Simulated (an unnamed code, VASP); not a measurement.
# Ga3P3H8 (GaP wire along [110], 6 atoms a period, H-terminated) in two plane-wave programs, part 2 of 2

Wanted: the spread between two codes on one cell, functional and k mesh. The cell is taken from a series of runs on this material, whose earlier steps may have relaxed, scaled, displaced or heated it; both programs get it as it stands.

VASP 6.6.1 and the unnamed code.

So far, gap on the k-mesh: step 4 (differences) 1.23.

## 5. VASP: single point, r2SCAN

Level of this step: r2SCAN; plane waves and PAW (H, Ga_d, P) (VASP).

A single point takes one fixed geometry, so differences don't come from the geometry; what else differs is listed under the comparison.

Input file INCAR:

```
SYSTEM = Ga3P3H8
PREC = Accurate
ENCUT = 440
EDIFF = 1E-06
NELM = 120
ISMEAR = -1
SIGMA = 0.05
LREAL = .FALSE.
ALGO = Normal
METAGGA = R2SCAN
LASPH = .TRUE.
NBANDS = 45
LORBIT = 11
LWAVE = .FALSE.
LCHARG = .FALSE.
ISIF = 2
GGA_COMPAT = .FALSE.
EFERMI = MIDGAP
LMIXTAU = .TRUE.
KPAR = 4
```

Input file POSCAR:

```
Ga3P3H8
1.0
   12.6700000000      0.0000000000      0.0000000000
    0.0000000000     13.2760000000      0.0000000000
    0.0000000000      0.0000000000      4.1424050139
H Ga P
8 3 3
Direct
    0.3661980050      0.2492682840      0.0000000000
    0.7308663640      0.5000108300      0.1784168430
    0.2750402990      0.5000108300      0.2557415390
    0.6067056050      0.7263852070      0.5000000000
    0.6067056050      0.2736364530      0.5000000000
    0.2750402990      0.5000108300      0.7442584610
    0.7308663640      0.5000108300      0.8215831570
    0.3661980050      0.7507533760      0.0000000000
    0.4439824740      0.3406541840      0.0000000000
    0.6701055160      0.5000108300      0.5000000000
    0.4439824740      0.6593674760      0.0000000000
    0.5435071720      0.6375688200      0.5000000000
    0.5435071720      0.3624528400      0.5000000000
    0.3496271150      0.5000108300      0.0000000000
```

Input file KPOINTS:

```
Automatic mesh
0
Gamma
1 1 15
0 0 0
```

Potentials, in the order of the species: H, Ga_d and P (PBE family, release 64).

Started as:

```bash
$ mpirun -np 4 vasp_std
```

Numbers of over 12 decimals in the logs are rounded to 6 here.

The log of the run:

```text
[banner, memory and clock lines left out]
running    4 mpi-ranks, on    1 nodes
[...]
|                                                                             |
|               ----> ADVICE to this user running VASP <----                  |
|                                                                             |
|     You enforced a specific xc type in the INCAR file but a different       |
|     [... a line on the potential file left out ...]
|     I HOPE YOU KNOW WHAT YOU ARE DOING!                                     |
|                                                                             |

 LDA part: xc-table for (None), standard interpolation
 POSCAR, INCAR and KPOINTS ok, starting setup
[...]
entering main loop
       N       E                     dE             d eps       ncg     rms          rms(c)
DAV:   1     0.299069740575E+03    0.29907E+03   -0.22986E+04   848   0.101E+03
DAV:   2    -0.564129998048E+02   -0.35548E+03   -0.34274E+03   954   0.244E+02
DAV:   3    -0.974353940126E+02   -0.41022E+02   -0.40739E+02   842   0.906E+01
DAV:   4    -0.994383627947E+02   -0.20030E+01   -0.19981E+01  1083   0.233E+01
[...]
DAV:  35    -0.891422762833E+02   -0.14167E-05   -0.37935E-06   662   0.114E-02    0.478E-03
DAV:  36    -0.891422779259E+02   -0.16426E-05   -0.12987E-06   579   0.704E-03    0.362E-03
DAV:  37    -0.891422777804E+02    0.14545E-06   -0.62888E-07   558   0.531E-03
   1 F= -.89142278E+02 E0= -.89142278E+02  d E =-.100901E-06
```

OUTCAR, selected parts (step 5):

```text
  Total       -2.3526218     -2.2062961     -2.6267585      0.0000000      0.0000000      0.0000000
  in kB       -5.4096141     -5.0731529     -6.0399635      0.0000000      0.0000000      0.0000000
  external PRESSURE =      -5.5075768 kB  Pullay stress =       0.0000000 kB

 POSITION                                       TOTAL-FORCE (eV/Angst)
 -----------------------------------------------------------------------------------
      4.63973      3.30929      0.00000         0.112439      0.134110      0.000000
      9.26008      6.63814      0.73907        -0.097387      0.000000      0.208614
      3.48476      6.63814      1.05939         0.205822      0.000000     -0.213567
      7.68696      9.64349      2.07120        -0.155970     -0.223023      0.000000
      7.68696      3.63280      2.07120        -0.155970      0.223023      0.000000
      3.48476      6.63814      3.08302         0.205822      0.000000      0.213567
      9.26008      6.63814      3.40333        -0.097387      0.000000     -0.208614
      4.63973      9.96700      0.00000         0.112439     -0.134110      0.000000
      5.62526      4.52252      0.00000        -0.019059      0.076836      0.000000
      8.49024      6.63814      2.07120        -0.033860      0.000000      0.000000
      5.62526      8.75376      0.00000        -0.019059     -0.076836      0.000000
      6.88624      8.46436      2.07120         0.109694      0.190542      0.000000
      6.88624      4.81192      2.07120         0.109694     -0.190542      0.000000
      4.42978      6.63814      0.00000        -0.277218      0.000000      0.000000
 -----------------------------------------------------------------------------------
    total drift:                                0.020344     -0.000013     -0.000015

  FREE ENERGIE OF THE ION-ELECTRON SYSTEM (eV)
  ---------------------------------------------------
  free  energy   TOTEN  =       -89.1422777804 eV

  energy  without entropy=      -89.1422776795  energy(sigma->0) =      -89.14227773

[... 3 further parts left out ...]
[key lines of the parts left out:]
E-fermi :  -1.9615
```

## 6. The unnamed code: single point, r2SCAN

The same cell, functional, mesh and smearing now go to the unnamed code, which takes its cutoff from its data sets.

The cell is taken from a series of runs on this material, whose earlier steps may have relaxed, scaled, displaced or heated it; both programs get it as it stands.

Input file input.yaml:

```yaml
crystal:
  lattice:
    - [12.67, 0.0, 0.0]
    - [0.0, 13.276, 0.0]
    - [0.0, 0.0, 4.1424050139]
  atoms:
    - { symbol: H, position: [0.366198005, 0.249268284, 0.0] }
    - { symbol: Ga, position: [0.443982474, 0.340654184, 0.0] }
    - { symbol: H, position: [0.730866364, 0.50001083, 0.178416843] }
    - { symbol: H, position: [0.275040299, 0.50001083, 0.255741539] }
    - { symbol: P, position: [0.543507172, 0.63756882, 0.5] }
    - { symbol: P, position: [0.543507172, 0.36245284, 0.5] }
    - { symbol: H, position: [0.606705605, 0.726385207, 0.5] }
    - { symbol: H, position: [0.606705605, 0.273636453, 0.5] }
    - { symbol: Ga, position: [0.670105516, 0.50001083, 0.5] }
    - { symbol: H, position: [0.275040299, 0.50001083, 0.744258461] }
    - { symbol: H, position: [0.730866364, 0.50001083, 0.821583157] }
    - { symbol: P, position: [0.349627115, 0.50001083, 0.0] }
    - { symbol: H, position: [0.366198005, 0.750753376, 0.0] }
    - { symbol: Ga, position: [0.443982474, 0.659367476, 0.0] }
kpoints:
  mp_grid: { grid: [1, 1, 15] }
  band_path: { path: ["Γ", Z], npoints: 90 }
scf:
  occupations: { method: fermi_dirac, width: 0.05 }
hamiltonian:
  xc: r2scan
  pseudopotentials: { kind: paw, paw: { folder: soft_1 } }
```

Started as:

```bash
$ dft run input.yaml --threads 4 --pin off --max-ram 16384MiB --backend cpu --events-out ev --progress --plain --runs-dir out
```

The log of the run:

```text
[...]
Crystal: 14 atoms, lattice volume = 696.781 Å³
Basis set: ecut = 500 eV, 17777 PW (Γ), exchange–correlation on 384×400×128 points (64 copies of the dense FFT grid, shifted against one another)
Bands: 45, of which v1, the nominal top of the filled ones, is band 31 counted from 1 (30 counted from 0)
Symmetry: 4 space group operations
[...]
k-points: 8 of 15
[...]
--- Band table (eV; the first three rows and the last of 8) ---
  k-point 0: bands = [... 27 lower, -4.4125, -4.3170, -4.2025, -2.2537, -0.7749, -0.6477, 0.5947, 0.9652, ... 10 higher]
  k-point 1: bands = [... 27 lower, -4.4839, -4.4511, -4.2080, -2.4196, -0.5134, -0.3910, 0.6955, 0.9735, ... 10 higher]
  k-point 2: bands = [... 27 lower, -4.8173, -4.5989, -4.2381, -2.7860, 0.1135, 0.2385, 0.9216, 1.0141, ... 10 higher]
  k-point 7: bands = [... 27 lower, -5.2046, -4.9830, -4.7169, -4.1142, -0.0506, 1.1763, 1.3107, 1.3783, ... 10 higher]
[key lines of the parts left out:]
SCF converged after 10 iterations
Free energy (F): -13776.132993 eV
Fermi energy:    -1.514707 eV
```

Run time: 1.8 min. Hardware: 4 threads of Arm Neoverse V1, shared host; peak memory 3.2 GiB.

Between step 4 and this run (r2SCAN and other k-mesh) the value for the gap on the k-mesh moves from 1.23 to 1.48.

## 7. Comparison

What differs besides the data sets and the points named for the pairs above, as far as they apply: VASP keeps PBE cores, the unnamed code makes them for the functional; the cutoff is 500 eV in the unnamed code and 440 eV in VASP. Total energies have different zeros and are not compared.

The two programs side by side:

| quantity | unnamed code | VASP | difference |
| --- | --- | --- | --- |
| gap on the k mesh (eV) | 1.479 | 1.464 | +0.015 |

A gap on the mesh is an upper bound, since the band edges may lie between its points.

## 8. VASP: single point, PBE, spin-orbit coupling

With cell and atoms fixed, the geometry can't cause a difference; cores, projectors, grids and the points listed under the comparison can.

Input file INCAR:

```
SYSTEM = Ga3P3H8
PREC = Accurate
ENCUT = 400
EDIFF = 1E-06
NELM = 200
ISMEAR = -1
SIGMA = 0.05
LREAL = .FALSE.
ALGO = Normal
GGA = PE
LNONCOLLINEAR = .TRUE.
MAGMOM = 0 0 0 0 0 0 0 0 0 0 0 0 0 0 0 0 0 0 0 0 0 0 0 0 0 0 0 0 0 0 0 0 0 0 0 0 0 0 0 0 0 0
NBANDS = 90
GGA_COMPAT = .FALSE.
LASPH = .TRUE.
LSORBIT = .TRUE.
LORBIT = 11
LWAVE = .FALSE.
LCHARG = .FALSE.
ISIF = 2
EFERMI = MIDGAP
KPAR = 4
```

POSCAR is that of step 5.

Input file KPOINTS:

```
Automatic mesh
0
Gamma
1 1 13
0 0 0
```

Started as:

```bash
$ mpirun -np 4 vasp_ncl
```

The log of the run:

```text
[... set-up lines as in an earlier step ...]
 entering main loop
       N       E                     dE             d eps       ncg     rms          rms(c)
DAV:   1     0.362033471516E+03    0.36203E+03   -0.21540E+04  1492   0.941E+02
DAV:   2    -0.426359530977E+01   -0.36630E+03   -0.35079E+03  1760   0.245E+02
DAV:   3    -0.519092608440E+02   -0.47646E+02   -0.47295E+02  1524   0.955E+01
DAV:   4    -0.550223279273E+02   -0.31131E+01   -0.31057E+01  1840   0.273E+01
[...]
DAV:  22    -0.519870298615E+02   -0.15603E-04   -0.11268E-06  1256   0.313E-03    0.102E-03
DAV:  23    -0.519870359700E+02   -0.61085E-05   -0.79890E-07  1232   0.198E-03    0.825E-04
DAV:  24    -0.519870363725E+02   -0.40251E-06   -0.39468E-08  1288   0.844E-04
   1 F= -.51987036E+02 E0= -.51987036E+02  d E =-.120987E-05  mag=     0.0000     0.0000    -0.0000
```

From OUTCAR (step 8):

```text
  Total       -0.6584532     -0.5060456     -0.6154442      0.0000000      0.0000000      0.0000000
  in kB       -1.5140461     -1.1636004     -1.4151513      0.0000000      0.0000000      0.0000000
  external PRESSURE =      -1.3642659 kB  Pullay stress =       0.0000000 kB

 POSITION                                       TOTAL-FORCE (eV/Angst)
 -----------------------------------------------------------------------------------
      4.63973      3.30929      0.00000         0.002248      0.003725      0.000000
      9.26008      6.63814      0.73907        -0.004114     -0.000000      0.024295
      3.48476      6.63814      1.05939         0.012597     -0.000000     -0.016000
      7.68696      9.64349      2.07120        -0.019772     -0.013828      0.000000
      7.68696      3.63280      2.07120        -0.019772      0.013828      0.000000
      3.48476      6.63814      3.08302         0.012597     -0.000000      0.016000
      9.26008      6.63814      3.40333        -0.004114     -0.000000     -0.024295
      4.63973      9.96700      0.00000         0.002248     -0.003725      0.000000
      5.62526      4.52252      0.00000        -0.001537     -0.021871      0.000000
      8.49024      6.63814      2.07120         0.022264     -0.000000      0.000000
      5.62526      8.75376      0.00000        -0.001537      0.021871      0.000000
      6.88624      8.46436      2.07120         0.016233      0.024211      0.000000
      6.88624      4.81192      2.07120         0.016233     -0.024211      0.000000
      4.42978      6.63814      0.00000        -0.033574     -0.000000      0.000000
 -----------------------------------------------------------------------------------
[...]
7        0.000   0.000   0.000   0.000
    8        0.000   0.000   0.000   0.000
    9        0.000   0.000   0.000   0.000
   10        0.000   0.000   0.000   0.000
   11        0.000   0.000   0.000   0.000
   12        0.000   0.000   0.000   0.000
   13        0.000   0.000   0.000   0.000
   14        0.000   0.000   0.000   0.000
--------------------------------------------------
tot          0.000   0.000   0.000   0.000

 magnetization (y)
# of ion       s       p       d       tot
------------------------------------------
    1        0.000   0.000   0.000   0.000
    2        0.000   0.000   0.000   0.000
    3       -0.000   0.000   0.000  -0.000
    4        0.000   0.000   0.000   0.000
    5        0.000   0.000   0.000   0.000
    6        0.000  -0.000   0.000   0.000
    7       -0.000  -0.000   0.000  -0.000
    8        0.000   0.000   0.000   0.000
    9        0.000   0.000   0.000   0.000
   10        0.000   0.000   0.000   0.000
   11        0.000   0.000   0.000   0.000
   12        0.000   0.000   0.000   0.000
   13        0.000   0.000   0.000   0.000
   14        0.000   0.000   0.000   0.000
--------------------------------------------------
tot          0.000   0.000   0.000   0.000

 magnetization (z)
# of ion       s       p       d       tot
------------------------------------------
    1        0.000   0.000   0.000   0.000
    2       -0.000   0.000   0.000  -0.000
    3        0.000   0.000   0.000   0.000
    4       -0.000  -0.000   0.000  -0.000
    5        0.000   0.000   0.000   0.000
    6        0.000   0.000   0.000   0.000
    7       -0.000   0.000   0.000  -0.000
    8       -0.000  -0.000   0.000  -0.000
    9       -0.000   0.000   0.000  -0.000
   10        0.000   0.000   0.000   0.000
   11        0.000  -0.000  -0.000   0.000
   12        0.000   0.000   0.000   0.000
   13       -0.000  -0.000   0.000  -0.000
   14        0.000   0.000   0.000   0.000
--------------------------------------------------
tot          0.000   0.000   0.000   0.000

[... 1 part as in an earlier step ...]

[... 2 further parts left out ...]
[key lines of the parts left out:]
E-fermi :  -1.9319
```

## 9. The unnamed code: single point, PBE, spin-orbit coupling

The same cell, functional, mesh and smearing now go to the unnamed code, which takes its cutoff from its data sets.

The cell is taken from a series of runs on this material, whose earlier steps may have relaxed, scaled, displaced or heated it; both programs get it as it stands.

Edit input.yaml of step 6 so:

```diff
@@ -21,3 +21,3 @@
 kpoints:
-  mp_grid: { grid: [1, 1, 15] }
+  mp_grid: { grid: [1, 1, 13] }
   band_path: { path: ["Γ", Z], npoints: 90 }
@@ -26,3 +26,6 @@
 hamiltonian:
-  xc: r2scan
-  pseudopotentials: { kind: paw, paw: { folder: soft_1 } }
+  xc: pbe
+  pseudopotentials: { kind: paw_fr, paw: { folder: soft_1 } }
+magnetization:
+  noncollinear: true
+  spin_orbit: true
```

Started as:

```bash
$ dft run input.yaml --threads 4 --pin off --max-ram 16384MiB --backend cpu --events-out ev --progress --plain --runs-dir out
```

The log of the run:

```text
[...]
non-collinear run that drives no moment, with spin-orbit: no starting moment large enough to seed its density (crystal.atoms[].spin), no starting occupations that ask for one, no magnetisation constraint and no magnetic field, so the semilocal B_xc is pinned to zero
Crystal: 14 atoms, lattice volume = 696.781 Å³
Basis set: ecut = 420 eV, 13587 PW (Γ)
[...]
k-point 0: bands = [... 58 lower, -3.9596, -3.9596, -2.0838, -2.0838, -0.8575, -0.8575, -0.7844, -0.7844, ... 24 higher]
  k-point 1: bands = [... 58 lower, -3.9712, -3.9674, -2.3142, -2.2831, -0.5292, -0.5147, -0.4676, -0.4538, ... 24 higher]
  k-point 2: bands = [... 58 lower, -4.0095, -4.0073, -2.7510, -2.7049, 0.2148, 0.2269, 0.2710, 0.2862, ... 24 higher]
  k-point 6: bands = [... 58 lower, -4.4589, -4.4556, -3.8808, -3.8770, -0.1604, -0.1600, 0.9683, 0.9685, ... 24 higher]
[key lines of the parts left out:]
SCF converged after 10 iterations
Magnetization: |M| = 0.0000 μB,  M = (+0.0000, +0.0000, +0.0000) μB
Free energy (F): -13743.425813 eV
Fermi energy:    -1.475233 eV
```

Wall time 8.3 min (4 threads of Arm Neoverse V1, shared host); peak memory 6.4 GiB.

## 10. Side by side

What differs besides the data sets and the points named for the pairs above, as far as they apply: spin-orbit coupling enters by fully relativistic files in the unnamed code and inside the spheres in VASP. Total energies have different zeros and are not compared.

Compared:

| quantity | unnamed code | VASP | difference |
| --- | --- | --- | --- |
| gap on the k mesh (eV) | 1.226 | 1.216 | +0.010 |

A gap on the mesh is an upper bound, since the band edges may lie between its points.

## 11. What came out

- difference in gap on the k mesh (single point, PBE): 0.0099 eV
- difference in gap on the k mesh (single point, r2SCAN): 0.015 eV
- difference in gap on the k mesh (single point, PBE, spin-orbit coupling): 0.0099 eV

What this shows: The difference in gap on the k mesh is 0.015 eV (single point, r2SCAN), within the 0.08 eV picked in this series as the mark of a large difference. 2 further pairs of this series are not shown here. How closely two codes agree says nothing of how well the functional describes the real material.

[Lines on the potential files, build, host, timing and source positions are cut from VASP's logs without a mark.]

[Logs are printed without paths, hosts, clocks, repeated set-up lines and the standing remarks that a program may print on its own settings, such as how far it seeks lower states.]

[Hosts, paths, dates, database ids (printed as entryN), source tags and the programs' standing remarks are cut or masked in the printed files.]

[VASP runs that did not converge can be left out without a line of their own.]
